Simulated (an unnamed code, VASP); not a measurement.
# Cross-check of SnO2 between VASP and the unnamed code, part 3 of 3

One calculation is typed for both programs; each brings its own data sets. How far apart do they land? The cell is taken from a series of runs on this material, whose earlier steps may have relaxed, scaled, displaced or heated it; both programs get it as it stands.

VASP 6.6.1 and the unnamed code.

So far: VASP: zone-centre phonons, PBE, pair 1; the unnamed code: zone-centre phonons, PBE, pair 1; Differences; VASP: zone-centre phonons, PBE, pair 2; the unnamed code: zone-centre phonons, PBE, pair 2; Comparison.

### 8. VASP: zone-centre phonons, PBE, pair 3

Level of this step: PBE; plane waves and PAW (Sn_d, O) (VASP).

Second derivatives magnify differences that forces hide, and they need a tight electronic threshold.

Contents of INCAR:

```
SYSTEM = SnO2
PREC = Accurate
ENCUT = 600
EDIFF = 1E-08
NELM = 120
ISMEAR = 0
SIGMA = 0.01
LREAL = .FALSE.
ALGO = Normal
GGA = PE
NBANDS = 19
LORBIT = 11
LWAVE = .FALSE.
LCHARG = .FALSE.
ISIF = 2
IBRION = 8
LASPH = .TRUE.
GGA_COMPAT = .FALSE.
EFERMI = MIDGAP
NELMDL = -8
KPAR = 2
```

Contents of POSCAR:

```
SnO2
1.0
    3.1014260212      0.0000000000      0.0000000000
   -1.5507130106      2.7127728596      0.0000000000
    0.0000000000      0.0000000000     28.7000000000
Sn O
1 2
Direct
    0.3337376726      0.6674753452      0.3484320557
    0.6664644970      0.3329289940      0.3912514026
    0.6664644970      0.3329289940      0.3056127089
```

Contents of KPOINTS:

```
Automatic mesh
0
Gamma
12 12 1
0 0 0
```

Potentials, in the order of the species: Sn_d and O (PBE family, release 64).

Run with:

```console
mpirun -np 2 vasp_std
```

Numbers of over 12 decimals in the logs are rounded to 6 here.

The log of the run:

```text
[... set-up lines as in an earlier step ...]
 entering main loop
       N       E                     dE             d eps       ncg     rms          rms(c)
DAV:   1     0.250776911168E+03    0.25078E+03   -0.12374E+04  1842   0.126E+03
DAV:   2     0.179782624736E+02   -0.23280E+03   -0.22417E+03  2210   0.284E+02
DAV:   3    -0.186761563074E+02   -0.36654E+02   -0.36336E+02  2014   0.134E+02
DAV:   4    -0.197028648788E+02   -0.10267E+01   -0.10259E+01  2331   0.274E+01
[...]
DAV:  27    -0.167301603072E+02   -0.19646E-07    0.61578E-11  1626   0.815E-05    0.563E-06
DAV:  28    -0.167301603193E+02   -0.12005E-07    0.55435E-11  1521   0.683E-05    0.485E-06
DAV:  29    -0.167301603229E+02   -0.36534E-08    0.12138E-10  1480   0.447E-05
   1 F= -.16730160E+02 E0= -.16730160E+02  d E =0.000000E+00
 Linear response reoptimize wavefunctions to high precision
DAV:   1    -0.167301603243E+02   -0.14197E-08    0.12988E-10  1534   0.338E-05
DAV:   2    -0.167301603244E+02   -0.50932E-10    0.12820E-10  1313   0.160E-05
 Linear response DOF=           6
 Linear response progress:
[...]
RMM:  13    -0.357666434464E+00    0.59783E-07    0.42185E-08  3449   0.446E-05    0.127E-06
RMM:  14    -0.357666445167E+00   -0.10703E-07   -0.67550E-09  3380   0.220E-05    0.101E-06
RMM:  15    -0.357666436896E+00    0.82713E-08   -0.44509E-09  2727   0.140E-05    0.242E-07
 first order change of Fermi-energy  -0.15392E-01
 force on displaced ion       2 direction 2 :   0.000  -2.151   0.117
 Linear response progress:
  Degree of freedom:   6/  6
       N       E                     dE             d eps       ncg     rms          rms(c)
RMM:   1    -0.411149932517E+00   -0.41115E+00    0.22919E-01  3287   0.405E+00
RMM:   2    -0.400144901993E+00    0.11005E-01   -0.13385E-02  2900   0.845E-01    0.207E-01
RMM:   3    -0.400549975206E+00   -0.40507E-03   -0.23043E-03  3005   0.328E-01    0.846E-02
RMM:   4    -0.400947398337E+00   -0.39742E-03   -0.24680E-04  3012   0.125E-01    0.683E-02
[...]
RMM:  18    -0.401291112780E+00    0.57277E-07    0.12939E-08  3199   0.695E-05    0.225E-06
RMM:  19    -0.401291085058E+00    0.27722E-07    0.36835E-08  3347   0.348E-05    0.804E-07
RMM:  20    -0.401291082921E+00    0.21372E-08    0.26656E-08  3164   0.201E-05    0.508E-07
 first order change of Fermi-energy  -0.87993E+00
 force on displaced ion       2 direction 3 :   0.000   0.099 -17.173
 Linear response finished
```

Parts of OUTCAR (step 8):

```text
  Total       -0.1054522     -0.6494187      0.0869878      0.0000000      0.0000000      0.0000000
  in kB       -0.6996960     -4.3090211      0.5771815      0.0000000      0.0000000      0.0000000
  external PRESSURE =      -1.4771785 kB  Pullay stress =       0.0000000 kB

 POSITION                                       TOTAL-FORCE (eV/Angst)
 -----------------------------------------------------------------------------------
      0.00000      1.81071     10.00000         0.000000      0.003234     -0.000000
      1.55071      0.90316     11.22892        -0.000000     -0.001617      0.067537
      1.55071      0.90316      8.77108        -0.000000     -0.001617     -0.067537
 -----------------------------------------------------------------------------------
    total drift:                                0.000001     -0.000460     -0.000092

[... 1 part as in an earlier step ...]

[... 1 further part left out ...]
```

### 9. The unnamed code: zone-centre phonons, PBE, pair 3

The same cell, functional and mesh now go to the unnamed code, which takes its cutoff from its data sets.

The cell is taken from a series of runs on this material, whose earlier steps may have relaxed, scaled, displaced or heated it; both programs get it as it stands.

Contents of input.yaml:

```yaml
crystal:
  lattice:
    - [3.1014260212, 0.0, 0.0]
    - [-1.5507130106, 2.7127728596, 0.0]
    - [0.0, 0.0, 28.7]
  atoms:
    - { symbol: Sn, position: [0.3337376726, 0.6674753452, 0.3484320557] }
    - { symbol: O, position: [0.666464497, 0.332928994, 0.3912514026] }
    - { symbol: O, position: [0.666464497, 0.332928994, 0.3056127089] }
  periodic: [true, true, false]
kpoints:
  mp_grid: { grid: [12, 12, 1] }
hamiltonian:
  xc: pbe
  pseudopotentials: { kind: paw, paw: { folder: soft_1 } }
scf:
  occupations: { method: fixed }
output:
  eigenvalues: true
phonons:
  method: dfpt
```

Run with:

```console
dft run input.yaml --threads 4 --pin off --max-ram 16384MiB --backend cpu --events-out ev --progress --plain --runs-dir out
```

The log of the run:

```text
[...]
Crystal: 3 atoms, lattice volume = 241.466 Å³
Basis set: ecut = 420 eV, 4663 PW (Γ), exchange–correlation on 48×48×384 points (8 copies of the dense FFT grid, shifted against one another)
Bands: 17, of which v1, the nominal top of the filled ones, is band 13 counted from 1 (12 counted from 0)
Symmetry: 4 space group operations
[...]
k-point 2: bands = [... 9 lower, -10.1488, -10.1291, -9.2764, -8.9242, -6.6560, -1.6823, -0.2614, 0.2511]
  k-point 42: bands = [... 9 lower, -11.6376, -11.4675, -9.9767, -8.4817, -4.4474, -3.1526, 0.9174, 1.3181]
[...]
ASR residual: 1.379e-4 → 0.000e0 eV/Å²; symmetrization residual: 1.298e-5 eV/Å²
[...]
ASR residual per site (eV/Å²): 1.38e-4 4.07e-5 4.58e-5
  Γ frequencies (cm⁻¹): -105.36 -85.23 0.00 0.00 0.00 316.43 320.47 506.19 618.40
[...]
[key lines of the parts left out:]
SCF converged after 10 iterations
Free energy (F): -7157.148863 eV
Fermi energy:    -8.415823 eV
```

The job ended after 50 s (4 threads of Arm Neoverse V1, shared host; peak memory 0.97 GiB).

### 10. Side by side

Compared:

| quantity | unnamed code | VASP | difference |
| --- | --- | --- | --- |
| optical mode 1 (imaginary, printed as negative) (cm⁻¹) | -105.4 | -91.2 | -14.2 |
| optical mode 2 (imaginary, printed as negative) (cm⁻¹) | -85.2 | -69.9 | -15.3 |
| optical mode 3 (cm⁻¹) | 316.4 | 321.4 | -1.56 % |
| optical mode 4 (cm⁻¹) | 320.5 | 325.4 | -1.52 % |
| optical mode 5 (cm⁻¹) | 506.2 | 504.8 | +0.27 % |
| optical mode 6 (cm⁻¹) | 618.4 | 618.9 | -0.08 % |

Modes are paired by rising frequency, not by their patterns, so a pair may set unlike modes beside each other; they are those without the splitting of longitudinal modes. Where the cell holds vacuum, a pressure given here is an average over it and none of the material.

### 11. What came out

```yaml
r_m_s_difference_of_the_optical_zone_centre_modes_each_program_s_sorted_by_frequency_zone_centre_phonons_pbe_pair_1: 13 cm⁻¹
difference_in_optical_mode_3_to_4_zone_centre_phonons_pbe_pair_1: -1.5 %
r_m_s_difference_of_the_optical_zone_centre_modes_each_program_s_sorted_by_frequency_zone_centre_phonons_pbe_pair_2: 9.2 cm⁻¹
difference_in_optical_mode_3_zone_centre_phonons_pbe_pair_2: -1.6 %
r_m_s_difference_of_the_optical_zone_centre_modes_each_program_s_sorted_by_frequency_zone_centre_phonons_pbe_pair_3: 9.0 cm⁻¹
difference_in_optical_mode_3_zone_centre_phonons_pbe_pair_3: -1.6 %
```

What this shows: The r.m.s. difference of the optical zone-centre modes, each program's sorted by frequency is 13 cm⁻¹ (zone-centre phonons, PBE, pair 1). Among the rows given in per cent, the largest difference of the zone-centre phonons, PBE, pair 1 pair is in optical mode 3 to 4, -1.5 %. What causes the difference of the zone-centre phonons, PBE, pair 1 pair stays open here. Among the rows given in per cent, the largest difference of the zone-centre phonons, PBE, pair 2 pair is in optical mode 3, -1.6 %. What causes the difference of the zone-centre phonons, PBE, pair 2 pair stays open here. Among the rows given in per cent, the largest difference of the zone-centre phonons, PBE, pair 3 pair is in optical mode 3, -1.6 %. Such differences can come from data sets, numerical settings and the points named under the comparisons, not from the functional's error against experiment.

[Lines on the potential files, build, host, timing and source positions are cut from VASP's logs without a mark.]

[Logs are printed without paths, hosts, clocks, repeated set-up lines and the standing remarks that a program may print on its own settings, such as how far it seeks lower states.]

[Hosts, paths, dates, database ids (printed as entryN), source tags and the programs' standing remarks are cut or masked in the printed files.]

[VASP runs that did not converge can be left out without a line of their own.]
